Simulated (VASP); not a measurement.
# CoSi: a series over U

Aim: follow the moments and the gap of CoSi as U grows. The start is a cell from a database of measured crystal structures.

Program: VASP 6.6.1. Level of theory: PBEsol, spin-polarised from a ferromagnetic start; plane waves and PAW (Co, Si), in the first sound run; inputs show where later runs differ. Results are calculated unless marked as measured.

The database entry behind the starting cell differs from later determinations by our own check (0.1 to 0.3 % short, probably kX units), so it need not match the best structure at ambient conditions.

**1. The structure**

The structure is cubic, space group P2_13 (No. 198). The conventional cell has a = 4.438 Å, b = 4.438 Å, c = 4.438 Å, α = 90.00°, β = 90.00°, γ = 90.00°. Nearest to Co lie 7 Si at 2.28 to 2.47 Å. Nearest to Si lie 7 Co at 2.28 to 2.47 Å. Farther neighbours are not listed.

Coordinates:

```cif
data_structure
_symmetry_space_group_name_H-M 'P 1'
_symmetry_Int_Tables_number 1
_cell_length_a 4.4380
_cell_length_b 4.4380
_cell_length_c 4.4380
_cell_angle_alpha 90.000
_cell_angle_beta 90.000
_cell_angle_gamma 90.000
_cell_volume 87.41
loop_
_atom_site_label
_atom_site_type_symbol
_atom_site_fract_x
_atom_site_fract_y
_atom_site_fract_z
_atom_site_occupancy
Co1 Co 0.86000 0.64000 0.36000 1
Co2 Co 0.64000 0.36000 0.86000 1
Co3 Co 0.36000 0.86000 0.64000 1
Co4 Co 0.14000 0.14000 0.14000 1
Si5 Si 0.15700 0.34300 0.65700 1
Si6 Si 0.34300 0.65700 0.15700 1
Si7 Si 0.65700 0.15700 0.34300 1
Si8 Si 0.84300 0.84300 0.84300 1
```

**2. Series over U, start order fm, U 0**

U penalises partly filled orbitals; repeating the run over U shows how far moments and gap depend on it.

Input file INCAR:

```
SYSTEM = CoSi
PREC = Normal
ENCUT = 350
EDIFF = 1E-06
NELM = 150
ISMEAR = 0
SIGMA = 0.05
LREAL = .FALSE.
ALGO = Normal
GGA = PS
NBANDS = 40
ISPIN = 2
MAGMOM = 2 2 2 2 0 0 0 0
LASPH = .TRUE.
LMAXMIX = 4
LORBIT = 11
LWAVE = .FALSE.
LCHARG = .FALSE.
AMIX = 0.2
BMIX = 1E-04
AMIX_MAG = 0.8
BMIX_MAG = 1E-04
NEDOS = 1200
```

Input file POSCAR:

```
CoSi
1.0
    4.4380000000      0.0000000000      0.0000000000
    0.0000000000      4.4380000000      0.0000000000
    0.0000000000      0.0000000000      4.4380000000
Co Si
4 4
Direct
    0.8600000000      0.6400000000      0.3600000000
    0.6400000000      0.3600000000      0.8600000000
    0.3600000000      0.8600000000      0.6400000000
    0.1400000000      0.1400000000      0.1400000000
    0.1570000000      0.3430000000      0.6570000000
    0.3430000000      0.6570000000      0.1570000000
    0.6570000000      0.1570000000      0.3430000000
    0.8430000000      0.8430000000      0.8430000000
```

Input file KPOINTS:

```
Automatic mesh
0
Gamma
4 4 4
0 0 0
```

PAW data sets: Co and Si (PBE family, release 64).

On the command line:

```sh
$ mpirun -np 1 vasp_std
```

Output:

```text
[banner, memory and clock lines left out]
running    1 mpi-ranks, on    1 nodes
 distrk:  each k-point on    1 cores,    1 groups
 distr:  one band on    1 cores,    1 groups

 POSCAR found type information on POSCAR CoSi
 POSCAR found :  2 types and       8 ions
|                                                                             |
|               ----> ADVICE to this user running VASP <----                  |
|                                                                             |
|     You enforced a specific xc type in the INCAR file but a different       |
|     [... a line on the potential file left out ...]
|     I HOPE YOU KNOW WHAT YOU ARE DOING!                                     |
|                                                                             |

 LDA part: xc-table for (Slater+PW92), standard interpolation
 POSCAR, INCAR and KPOINTS ok, starting setup
 FFT: planning ... GRIDC
 FFT: planning ... GRID_SOFT
 FFT: planning ... GRID
 WAVECAR not read
 entering main loop
       N       E                     dE             d eps       ncg     rms          rms(c)
DAV:   1     0.283886751426E+03    0.28389E+03   -0.16441E+04  1760   0.109E+03
DAV:   2    -0.428271382491E+02   -0.32671E+03   -0.30537E+03  1768   0.285E+02
DAV:   3    -0.643228538495E+02   -0.21496E+02   -0.20510E+02  2112   0.878E+01
DAV:   4    -0.649573274475E+02   -0.63447E+00   -0.63188E+00  2080   0.143E+01
DAV:   5    -0.649810414775E+02   -0.23714E-01   -0.23709E-01  2312   0.258E+00    0.312E+01
DAV:   6    -0.605807542187E+02    0.44003E+01   -0.28153E+01  2208   0.699E+01    0.148E+01
DAV:   7    -0.598711080475E+02    0.70965E+00   -0.41288E+00  2248   0.273E+01    0.105E+01
DAV:   8    -0.597780251587E+02    0.93083E-01   -0.92252E-01  2560   0.777E+00    0.458E+00
DAV:   9    -0.597665145562E+02    0.11511E-01   -0.13863E-01  2312   0.392E+00    0.235E+00
DAV:  10    -0.597537602723E+02    0.12754E-01   -0.11618E-02  1960   0.653E-01    0.101E+00
DAV:  11    -0.597520395072E+02    0.17208E-02   -0.26722E-03  2568   0.474E-01    0.467E-01
DAV:  12    -0.597517642964E+02    0.27521E-03   -0.27923E-03  2360   0.524E-01    0.200E-01
DAV:  13    -0.597518062150E+02   -0.41919E-04   -0.54299E-04  2040   0.178E-01    0.804E-02
DAV:  14    -0.597518197677E+02   -0.13553E-04   -0.47558E-05  2152   0.589E-02    0.337E-02
DAV:  15    -0.597518230406E+02   -0.32728E-05   -0.17670E-05  2280   0.427E-02    0.190E-02
DAV:  16    -0.597518199620E+02    0.30785E-05   -0.30104E-06  1472   0.160E-02    0.630E-03
DAV:  17    -0.597518196285E+02    0.33350E-06   -0.90151E-07   888   0.108E-02
   1 F= -.59751820E+02 E0= -.59750071E+02  d E =-.349632E-02  mag=     0.0003
```

The job ended after 26 s (1 MPI rank of AMD EPYC 9R14 (Zen 4), shared host; peak memory 0.12 GiB).

Lines that name or quote the potential files are left out of all logs, and their timing lines are given in words.

From OUTCAR (step 2):

```text
ion  position               nearest neighbor table
   1  0.860  0.640  0.360-   5 2.28   6 2.33   7 2.33   8 2.33   7 2.47   8 2.47   6 2.47   2 2.72
                             2 2.72   4 2.72   4 2.72   3 2.72   3 2.72
   2  0.640  0.360  0.860-   6 2.28   5 2.33   7 2.33   8 2.33   5 2.47   7 2.47   8 2.47   1 2.72
                             1 2.72   3 2.72   3 2.72   4 2.72   4 2.72
   3  0.360  0.860  0.640-   7 2.28   6 2.33   5 2.33   8 2.33   6 2.47   5 2.47   8 2.47   4 2.72
                             2 2.72   2 2.72   4 2.72   1 2.72   1 2.72
   4  0.140  0.140  0.140-   8 2.28   6 2.33   7 2.33   5 2.33   6 2.47   5 2.47   7 2.47   1 2.72
                             3 2.72   3 2.72   1 2.72   2 2.72   2 2.72
   5  0.157  0.343  0.657-   1 2.28   2 2.33   3 2.33   4 2.33   3 2.47   4 2.47   2 2.47   8 2.75
                             6 2.75   6 2.75   8 2.75   7 2.75   7 2.75
   6  0.343  0.657  0.157-   2 2.28   1 2.33   3 2.33   4 2.33   1 2.47   3 2.47   4 2.47   8 2.75
                             5 2.75   5 2.75   7 2.75   7 2.75   8 2.75
   7  0.657  0.157  0.343-   3 2.28   2 2.33   1 2.33   4 2.33   2 2.47   1 2.47   4 2.47   8 2.75
                             8 2.75   5 2.75   6 2.75   6 2.75   5 2.75
   8  0.843  0.843  0.843-   4 2.28   2 2.33   3 2.33   1 2.33   2 2.47   1 2.47   3 2.47   5 2.75
                             6 2.75   7 2.75   7 2.75   5 2.75   6 2.75

  LATTYP: Found a simple cubic cell.
 ALAT       =     4.4380000000

 Subroutine GETGRP returns: Found 12 space group operations
 (whereof  3 operations were pure point group operations)

The static configuration has the point symmetry C_3 .
 The point group associated with its full space group is T   .

 Found     11 irreducible k-points:

   k-points           NKPTS =     11   k-points in BZ     NKDIM =     11   number of bands    NBANDS=     40

   dimension x,y,z NGX =    20 NGY =   20 NGZ =   20
   dimension x,y,z NGXF=    40 NGYF=   40 NGZF=   40

   ENCUT  =  350.0 eV  25.72 Ry    5.07 a.u.   6.77  6.77  6.77*2*pi/ulx,y,z

   NELECT =      52.0000    total number of electrons

 k-points in reciprocal lattice and weights: Automatic mesh
   0.00000000  0.00000000  0.00000000       0.016
   0.25000000  0.00000000  0.00000000       0.094
   0.50000000  0.00000000  0.00000000       0.047
   0.25000000  0.25000000  0.00000000       0.188
   0.50000000  0.25000000  0.00000000       0.094
  -0.25000000  0.50000000  0.00000000       0.094
   0.50000000  0.50000000  0.00000000       0.047
   0.25000000  0.25000000  0.25000000       0.125
   0.50000000  0.25000000  0.25000000       0.188
   0.50000000  0.50000000  0.25000000       0.094
   0.50000000  0.50000000  0.50000000       0.016

 average (electrostatic) potential at core
       1 -76.2107       2 -76.2107       3 -76.2107       4 -76.2107       5 -77.4769
       6 -77.4769       7 -77.4769       8 -77.4769

 E-fermi :  11.9424

 spin component 1
 k-point     1 :       0.0000    0.0000    0.0000
  band No.  band energies     occupation
    ...
     23      11.1816      1.00000
     24      11.1816      1.00000
     25      11.9395      0.53236
     26      11.9395      0.53236
     27      11.9395      0.53236
     28      14.4272      0.00000
     29      14.4272      0.00000
     30      14.4272      0.00000
     31      14.8833      0.00000
     32      14.8833      0.00000
    ...

 k-point     2 :       0.2500    0.0000    0.0000
  band No.  band energies     occupation
    ...
     22      11.0767      1.00000
     23      11.1894      1.00000
     24      11.2991      1.00000
     25      11.6221      1.00000
     26      11.7719      1.00000
     27      12.6822      0.00000
     28      13.5859      0.00000
     29      13.6060      0.00000
     30      13.8711      0.00000
     31      14.3371      0.00000
    ...

 k-point     3 :       0.5000    0.0000    0.0000
  band No.  band energies     occupation
    ...
     22      10.9112      1.00000
     23      11.2816      1.00000
     24      11.2816      1.00000
     25      11.4788      1.00000
     26      11.4788      1.00000
     27      12.9423      0.00000
     28      12.9423      0.00000
     29      13.4152      0.00000
     30      13.4152      0.00000
     31      16.2504      0.00000
    ...

 k-point     4 :       0.2500    0.2500    0.0000
  band No.  band energies     occupation
    ...
     22      10.8405      1.00000
     23      11.0945      1.00000
     24      11.2693      1.00000
     25      11.4502      1.00000
     26      11.7992      0.99997
     27      12.7287      0.00000
     28      13.5716      0.00000
     29      13.8916      0.00000
     30      14.0139      0.00000
     31      14.3771      0.00000
    ...

 k-point     5 :       0.5000    0.2500    0.0000
  band No.  band energies     occupation
    ...
     22      10.6929      1.00000
     23      11.0840      1.00000
     24      11.0840      1.00000
     25      11.5699      1.00000
     26      11.5699      1.00000
     27      13.1104      0.00000
     28      13.1104      0.00000
     29      14.1219      0.00000
     30      14.1219      0.00000
     31      14.6427      0.00000
    ...

 k-point     6 :      -0.2500    0.5000    0.0000
  band No.  band energies     occupation
    ...
     22      10.7011      1.00000
     23      11.1198      1.00000
     24      11.1198      1.00000
     25      11.6360      1.00000
     26      11.6360      1.00000
     27      12.8237      0.00000
     28      12.8237      0.00000
     29      14.2522      0.00000
     30      14.2522      0.00000
     31      14.7235      0.00000
    ...

  Total       -4.0078301     -4.0078301     -4.0078301      0.0000000      0.0000000      0.0000000
  in kB      -73.4611946    -73.4611946    -73.4611946      0.0000000      0.0000000      0.0000000
  external PRESSURE =     -73.4611946 kB  Pullay stress =       0.0000000 kB

  energy-cutoff  :      350.00
  volume of cell :       87.41
      direct lattice vectors                 reciprocal lattice vectors
     4.438000000  0.000000000  0.000000000     0.225326724  0.000000000  0.000000000
     0.000000000  4.438000000  0.000000000     0.000000000  0.225326724  0.000000000
     0.000000000  0.000000000  4.438000000     0.000000000  0.000000000  0.225326724

 POSITION                                       TOTAL-FORCE (eV/Angst)
 -----------------------------------------------------------------------------------
      3.81668      2.84032      1.59768        -0.140673      0.140673     -0.140673
      2.84032      1.59768      3.81668         0.140673     -0.140673     -0.140673
      1.59768      3.81668      2.84032        -0.140673     -0.140673      0.140673
      0.62132      0.62132      0.62132         0.140673      0.140673      0.140673
      0.69677      1.52223      2.91577         0.036915     -0.036915      0.036915
      1.52223      2.91577      0.69677        -0.036915      0.036915      0.036915
      2.91577      0.69677      1.52223         0.036915      0.036915     -0.036915
      3.74123      3.74123      3.74123        -0.036915     -0.036915     -0.036915
 -----------------------------------------------------------------------------------
    total drift:                                0.000001      0.000004     -0.000000

  FREE ENERGIE OF THE ION-ELECTRON SYSTEM (eV)
  ---------------------------------------------------
  free  energy   TOTEN  =       -59.7518196285 eV

  energy  without entropy=      -59.7483233094  energy(sigma->0) =      -59.75007147

 total charge
# of ion       s       p       d       tot
------------------------------------------
    1        0.436   0.618   7.559   8.613
    2        0.436   0.618   7.559   8.613
    3        0.436   0.618   7.559   8.613
    4        0.436   0.618   7.559   8.613
    5        0.728   0.880   0.000   1.607
    6        0.728   0.880   0.000   1.607
    7        0.728   0.880   0.000   1.607
    8        0.728   0.880   0.000   1.607
--------------------------------------------------
tot          4.656   5.990  30.237  40.883

 magnetization (x)
# of ion       s       p       d       tot
------------------------------------------
    1       -0.000   0.000   0.000   0.000
    2       -0.000   0.000   0.000   0.000
    3       -0.000   0.000   0.000   0.000
    4       -0.000   0.000   0.000   0.000
    5       -0.000  -0.000   0.000  -0.000
    6       -0.000  -0.000   0.000  -0.000
    7       -0.000  -0.000   0.000  -0.000
    8       -0.000  -0.000   0.000  -0.000
--------------------------------------------------
tot         -0.000  -0.000   0.000   0.000

[... 6 further parts left out ...]
```

The k-mesh is coarse for a metal. The PAW data sets were made with PBE, which is usual practice but a small mismatch for other functionals.

Numbers from this step:

```
electronic cycles                               : 17
electrons                                       : 52
free energy (TOTEN)                             : -59.7518 eV
energy at zero smearing                         : -59.7501 eV
Fermi energy                                    : 11.94 eV
labelled metallic, from the levels on this mesh : yes
```

The spin moment in the PAW sphere vanishes on all atoms.

Force by atom:

| atom | x (eV/Å) | y (eV/Å) | z (eV/Å) | size |
| --- | --- | --- | --- | --- |
| Co1 | -0.141 | 0.141 | -0.141 | 0.244 |
| Co2 | 0.141 | -0.141 | -0.141 | 0.244 |
| Co3 | -0.141 | -0.141 | 0.141 | 0.244 |
| Co4 | 0.141 | 0.141 | 0.141 | 0.244 |
| Si5 | 0.037 | -0.037 | 0.037 | 0.064 |
| Si6 | -0.037 | 0.037 | 0.037 | 0.064 |
| Si7 | 0.037 | 0.037 | -0.037 | 0.064 |
| Si8 | -0.037 | -0.037 | -0.037 | 0.064 |

Energy at zero smearing: -59.75007 eV.

[end of part 1 of 4]

[Lines on the potential files, build, host, timing and source positions are cut from VASP's logs without a mark.]

[Logs are printed without paths, hosts, clocks, repeated set-up lines and the standing remarks that a program may print on its own settings, such as how far it seeks lower states.]

[Hosts, paths, dates, database ids (printed as entryN), source tags and the programs' standing remarks are cut or masked in the printed files.]

[In band tables of VASP the shares of atoms and orbitals are scaled to a sum of 1 inside the atoms' spheres.]

[Runs that stopped without an error message from VASP are left out.]
